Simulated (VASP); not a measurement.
# Interfaces in Zr/MoSe2/ZrC

How do the layers of this stack line up?

Main program and level: VASP 6.6.1; PBE, no spin polarisation; plane waves and PAW (Zr_sv, Se, Mo, C).

## (1) Set-up

The cell holds 14 atoms: 6 Zr, 4 Se, 2 Mo and 2 C. Its edges and angles: a = 3.230 Å, b = 3.230 Å, c = 43.527 Å, α = 90.0°, β = 90.0°, γ = 120.0°. It derives from  (Zr/MoSe2/ZrC). Vacuum lies along c.

## (2) Surface relaxation

All atoms relax at the fixed cell.

Contents of INCAR:

```
SYSTEM = Zr3MoCSe2
PREC = Normal
ENCUT = 400
EDIFF = 1E-05
NELM = 120
ISMEAR = -1
SIGMA = 0.1
LREAL = Auto
ALGO = Fast
GGA = PE
NBANDS = 72
LORBIT = 11
LWAVE = .FALSE.
LCHARG = .FALSE.
KPAR = 4
IBRION = 2
NSW = 60
ISIF = 2
EDIFFG = -0.03
POTIM = 0.4
MAXMIX = 40
IDIPOL = 3
LDIPOL = .TRUE.
DIPOL = 0.5 0.5 0.529
```

Contents of POSCAR:

```
Zr3MoCSe2
1.0
    3.2300000000      0.0000000000      0.0000000000
   -1.6150000000      2.7972620542      0.0000000000
    0.0000000000      0.0000000000     43.5267839206
Zr Se Mo C
6 4 2 2
Direct
    0.3333333300      0.6666666700      0.1837948794
    0.0000000000      0.0000000000      0.2431835998
    0.3333333300      0.6666666700      0.3025723202
    0.0000000000      0.0000000000      0.3619610406
    0.6666666700      0.3333333300      0.7205142177
    0.3333333300      0.6666666700      0.7843081530
    0.0000000000      0.0000000000      0.4285866843
    0.0000000000      0.0000000000      0.5053210465
    0.6666666700      0.3333333300      0.5771542118
    0.6666666700      0.3333333300      0.6538885740
    0.6666666700      0.3333333300      0.4669538654
    0.3333333300      0.6666666700      0.6155213929
    0.0000000000      0.0000000000      0.7524111854
    0.6666666700      0.3333333300      0.8162051206
```

Contents of KPOINTS:

```
Automatic mesh
0
Gamma
9 9 1
0 0 0
```

The projector-augmented-wave data sets are Zr_sv, Se, Mo and C (PBE family, release 64).

The run is started by

```bash
$ mpirun -np 4 vasp_std
```

The log of the run:

```text
[banner, memory and clock lines left out]
running    4 mpi-ranks, on    1 nodes
[...]
LDA part: xc-table for (Slater+PW92), standard interpolation
 POSCAR, INCAR and KPOINTS ok, starting setup
[...]
entering main loop
       N       E                     dE             d eps       ncg     rms          rms(c)
DAV:   1     0.931738944461E+03    0.93174E+03   -0.50612E+04  1952   0.121E+03
DAV:   2    -0.123945083145E+02   -0.94413E+03   -0.91550E+03  2000   0.366E+02
DAV:   3    -0.109314370795E+03   -0.96920E+02   -0.94527E+02  2712   0.886E+01
DAV:   4    -0.119766032168E+03   -0.10452E+02   -0.10395E+02  2984   0.261E+01
[...]
RMM:  40    -0.107757753313E+03   -0.16590E+00   -0.22071E-01  2878   0.833E-01    0.635E+00
RMM:  41    -0.106526008719E+03    0.12317E+01   -0.24091E-01  2915   0.747E-01    0.348E+00
RMM:  42    -0.106265833714E+03    0.26018E+00   -0.99712E-02  2864   0.474E-01    0.256E+00
WARNING in EDDRMM: call to ZHEGV failed, returncode =   8  4     44
RMM:  43    -0.106092181557E+03    0.17365E+00   -0.25146E-02  2835   0.316E-01    0.174E+00
RMM:  44    -0.106156435883E+03   -0.64254E-01   -0.22683E-02  2747   0.292E-01    0.207E+00
RMM:  45    -0.106348208521E+03   -0.19177E+00   -0.37552E-02  2779   0.378E-01    0.322E+00
RMM:  46    -0.106030629254E+03    0.31758E+00   -0.24553E-02  2727   0.340E-01    0.140E+00
RMM:  48    -0.106000662111E+03   -0.64996E-03   -0.78973E-03  2751   0.171E-01    0.131E+00
RMM:  49    -0.106021882800E+03   -0.21221E-01   -0.15499E-02  2715   0.225E-01    0.179E+00
RMM:  50    -0.106055482477E+03   -0.33600E-01   -0.86186E-03  2746   0.160E-01    0.222E+00
WARNING in EDDRMM: call to ZHEGV failed, returncode =   8  4     44
RMM:  51    -0.106067382042E+03   -0.11900E-01   -0.22242E-03  2792   0.944E-02    0.234E+00
RMM:  52    -0.106068271528E+03   -0.88949E-03   -0.76470E-04  2463   0.559E-02    0.235E+00
RMM:  53    -0.106066340798E+03    0.19307E-02   -0.40961E-04  2264   0.406E-02    0.234E+00
RMM:  54    -0.106041368908E+03    0.24972E-01   -0.24613E-03  2708   0.888E-02    0.207E+00
[...]
RMM:  66    -0.105954600556E+03    0.29165E-03   -0.50546E-04  2605   0.549E-02    0.620E-02
RMM:  67    -0.105954516232E+03    0.84324E-04   -0.12467E-04  2150   0.252E-02    0.295E-02
RMM:  68    -0.105954510184E+03    0.60483E-05   -0.68106E-05  1789   0.159E-02
   1 F= -.10595451E+03 E0= -.10574767E+03  d E =-.105955E+03
[... from here on, the cycles between the ionic steps are left out ...]
   2 F= -.10623065E+03 E0= -.10601761E+03  d E =-.276143E+00
[...]
WARNING in EDDRMM: call to ZHEGV failed, returncode =   8  4     15
[...]
WARNING in EDDRMM: call to ZHEGV failed, returncode =   8  4     17
[...]
WARNING in EDDRMM: call to ZHEGV failed, returncode =   6  3     43
[...]
WARNING in EDDRMM: call to ZHEGV failed, returncode =   6  3     25
[...]
WARNING in EDDRMM: call to ZHEGV failed, returncode =   6  3     14
   6 F= -.10652979E+03 E0= -.10633047E+03  d E =-.117147E+00
  11 F= -.10659866E+03 E0= -.10639869E+03  d E =-.471698E-02
[...]
WARNING in EDDRMM: call to ZHEGV failed, returncode =   6  3     49
[...]
WARNING in EDDRMM: call to ZHEGV failed, returncode =   6  3     19
[...]
WARNING in EDDRMM: call to ZHEGV failed, returncode =   6  3     56
[...]
WARNING in EDDRMM: call to ZHEGV failed, returncode =   8  4     39
  16 F= -.10662599E+03 E0= -.10642730E+03  d E =-.173496E-01
[...]
WARNING in EDDRMM: call to ZHEGV failed, returncode =   8  4     29
  21 F= -.10663295E+03 E0= -.10643628E+03  d E =-.140913E-02
[...]
WARNING in EDDRMM: call to ZHEGV failed, returncode =   6  3     37
  26 F= -.10663411E+03 E0= -.10643680E+03  d E =-.714407E-03
  31 F= -.10663648E+03 E0= -.10643964E+03  d E =-.108480E-02
[...]
WARNING in EDDRMM: call to ZHEGV failed, returncode =   6  3     49
[...]
WARNING in EDDRMM: call to ZHEGV failed, returncode =   8  4     17
[...]
WARNING in EDDRMM: call to ZHEGV failed, returncode =   8  4      9
  36 F= -.10663848E+03 E0= -.10644213E+03  d E =-.308115E-02
[...]
WARNING in EDDRMM: call to ZHEGV failed, returncode =   8  4      7
[...]
WARNING in EDDRMM: call to ZHEGV failed, returncode =   8  4     32
  41 F= -.10664114E+03 E0= -.10644326E+03  d E =-.157302E-02
[...]
WARNING in EDDRMM: call to ZHEGV failed, returncode =   6  3      7
[...]
WARNING in EDDRMM: call to ZHEGV failed, returncode =   8  4     58
[...]
WARNING in EDDRMM: call to ZHEGV failed, returncode =   8  4     60
[...]
WARNING in EDDRMM: call to ZHEGV failed, returncode =   6  3     54
[...]
WARNING in EDDRMM: call to ZHEGV failed, returncode =   6  3      9
[...]
WARNING in EDDRMM: call to ZHEGV failed, returncode =   6  3     44
  46 F= -.10664682E+03 E0= -.10644911E+03  d E =-.945343E-03
[...]
WARNING in EDDRMM: call to ZHEGV failed, returncode =   6  3     35
[...]
WARNING in EDDRMM: call to ZHEGV failed, returncode =   6  3     44
[...]
WARNING in EDDRMM: call to ZHEGV failed, returncode =   6  3     22
  51 F= -.10665104E+03 E0= -.10645380E+03  d E =-.150329E-02
[...]
WARNING in EDDRMM: call to ZHEGV failed, returncode =   8  4      8
WARNING in EDDRMM: call to ZHEGV failed, returncode =   8  4     22
  56 F= -.10665215E+03 E0= -.10645497E+03  d E =-.575539E-03
  59 F= -.10665233E+03 E0= -.10645520E+03  d E =-.756253E-03
  60 F= -.10665233E+03 E0= -.10645516E+03  d E =-.754814E-03
[...]
```

Wall time 42 min (4 MPI ranks of AMD EPYC 7R43, shared host); peak memory 1.3 GiB.

The logs omit lines about the potential files and the build; timing stands in the text.

From OUTCAR (step 2):

```text
 dipolmoment           0.000000      0.000000      0.118752 electrons x Angstroem

 k-point     1 :       0.0000    0.0000    0.0000
  band No.  band energies     occupation
    ...
     51       1.5433      2.00000
     52       2.0938      1.99999
     53       2.2680      1.99996
     54       2.2682      1.99996
     55       3.1982      1.63571
     56       3.8997      0.00803
     57       3.9784      0.00366
     58       4.1184      0.00091
     59       4.1184      0.00091
     60       4.2150      0.00034
    ...

  Total       11.3624407     11.3624407     -0.0237485      0.0000000     -0.0000000      0.0000000
  in kB       46.2902957     46.2902957     -0.0967506      0.0000000     -0.0000000      0.0000000
  external PRESSURE =      30.8279469 kB  Pullay stress =       0.0000000 kB

 POSITION                                       TOTAL-FORCE (eV/Angst)
 -----------------------------------------------------------------------------------
     -0.00000      1.86484      7.92697        -0.000000      0.000000     -0.017504
      0.00000      0.00000     10.37214         0.000000     -0.000000     -0.016328
     -0.00000      1.86484     13.02385        -0.000000      0.000000      0.008908
      0.00000      0.00000     15.56596         0.000000     -0.000000      0.006869
      1.61500      0.93242     31.65310         0.000000      0.000000     -0.015106
     -0.00000      1.86484     34.42192         0.000000     -0.000000      0.004303
      0.00000      0.00000     18.36424         0.000000     -0.000000     -0.037243
      0.00000      0.00000     21.79672         0.000000     -0.000000     -0.019836
      1.61500      0.93242     25.38769         0.000000     -0.000000      0.014905
      1.61500      0.93242     28.82090         0.000000     -0.000000      0.049672
      1.61500      0.93242     20.09726         0.000000     -0.000000      0.013016
     -0.00000      1.86484     27.09083         0.000000     -0.000000      0.021275
      0.00000      0.00000     32.73202         0.000000     -0.000000     -0.007933
      1.61500      0.93242     35.38332        -0.000000      0.000000     -0.004997
 -----------------------------------------------------------------------------------
    total drift:                                0.000074     -0.000021     -0.054317

  FREE ENERGIE OF THE ION-ELECTRON SYSTEM (eV)
  ---------------------------------------------------
  free  energy   TOTEN  =      -106.6523288970 eV

  energy  without entropy=     -106.2579999707  energy(sigma->0) =     -106.45516443

 vacuum level on the upper side and lower side of the slab         9.560         7.141

[... 19 further parts left out ...]
[key lines of the parts left out:]
E-fermi :   3.3484
```

CONTCAR:

```
Zr3MoCSe2
   1.00000000000000
     3.2300000000000000    0.0000000000000000    0.0000000000000000
    -1.6150000000000000    2.7972620542000000    0.0000000000000000
     0.0000000000000000    0.0000000000000000   43.5267839206000033
  Zr              Se              Mo              C
     6     4     2     2
Direct
     0.3333333300000021    0.6666666699999979    0.1821170603978585
     0.0000000000000000    0.0000000000000000    0.2382932222026143
     0.3333333300000021    0.6666666699999979    0.2992145227094419
     0.0000000000000000    0.0000000000000000    0.3576178529328023
     0.6666666699999979    0.3333333300000021    0.7272098117978251
     0.3333333300000021    0.6666666699999979    0.7908215870054388
     0.0000000000000000    0.0000000000000000    0.4219067312135000
     0.0000000000000000    0.0000000000000000    0.5007655800530286
     0.6666666699999979    0.3333333300000021    0.5832658134646488
     0.6666666699999979    0.3333333300000021    0.6621417593114340
     0.6666666699999979    0.3333333300000021    0.4617216976793944
     0.3333333300000021    0.6666666699999979    0.6223944384073338
     0.0000000000000000    0.0000000000000000    0.7519971600096049
     0.6666666699999979    0.3333333300000021    0.8129090544150717
```

Step by step (22 of 60):

| step | energy less that of the first step (eV) | largest force (eV/Å) |
| --- | --- | --- |
| 1 | 0.0000 | 1.3761 |
| 4 | -0.4581 | 1.0322 |
| 7 | -0.6191 | 0.2690 |
| 9 | -0.6316 | 0.1989 |
| 12 | -0.6530 | 0.2927 |
| 15 | -0.6608 | 0.2670 |
| 18 | -0.6766 | 0.1176 |
| 21 | -0.6784 | 0.0811 |
| 23 | -0.6789 | 0.0548 |
| 26 | -0.6796 | 0.0649 |
| 29 | -0.6809 | 0.1111 |
| 32 | -0.6829 | 0.0744 |
| 35 | -0.6837 | 0.1261 |
| 38 | -0.6851 | 0.0992 |
| 40 | -0.6886 | 0.1202 |
| 43 | -0.6897 | 0.1407 |
| 46 | -0.6923 | 0.0719 |
| 49 | -0.6950 | 0.0626 |
| 52 | -0.6955 | 0.1294 |
| 54 | -0.6971 | 0.0572 |
| 57 | -0.6977 | 0.0851 |
| 60 | -0.6978 | 0.0497 |

The atoms that moved most (Å):

| atom | dx | dy | dz | length |
| --- | --- | --- | --- | --- |
| Se10 | 0.000 | 0.000 | 0.359 | 0.359 |
| Mo12 | 0.000 | 0.000 | 0.299 | 0.299 |
| Zr5 | 0.000 | 0.000 | 0.291 | 0.291 |
| Se7 | 0.000 | 0.000 | -0.291 | 0.291 |
| Zr6 | 0.000 | 0.000 | 0.284 | 0.284 |
| Se9 | 0.000 | 0.000 | 0.266 | 0.266 |
| Mo11 | 0.000 | 0.000 | -0.228 | 0.228 |
| Zr2 | 0.000 | 0.000 | -0.213 | 0.213 |

The relaxed structure:

```xyz
14
Lattice="3.2300 0.0000 0.0000 -1.6150 2.7973 0.0000 0.0000 0.0000 43.5268" Properties=species:S:1:pos:R:3
Zr    0.0000    1.8648    7.9270
Zr    0.0000    0.0000   10.3721
Zr    0.0000    1.8648   13.0238
Zr    0.0000    0.0000   15.5660
Zr    1.6150    0.9324   31.6531
Zr    0.0000    1.8648   34.4219
Se    0.0000    0.0000   18.3642
Se    0.0000    0.0000   21.7967
Se    1.6150    0.9324   25.3877
Se    1.6150    0.9324   28.8209
Mo    1.6150    0.9324   20.0973
Mo    0.0000    1.8648   27.0908
C     0.0000    0.0000   32.7320
C     1.6150    0.9324   35.3833
```

The run used up its steps with a largest force of 0.05 eV/Å at its last finished step, so it is continued.

[end of part 1 of 4]

[Lines on the potential files, build, host, timing and source positions are cut from VASP's logs without a mark.]

[Logs are printed without paths, hosts, clocks, repeated set-up lines and the standing remarks that a program may print on its own settings, such as how far it seeks lower states.]

[Hosts, paths, dates, database ids (printed as entryN), source tags and the programs' standing remarks are cut or masked in the printed files.]

[Runs that stopped without an error message from VASP are left out.]

[In band tables of VASP the shares of atoms and orbitals are scaled to a sum of 1 inside the atoms' spheres.]
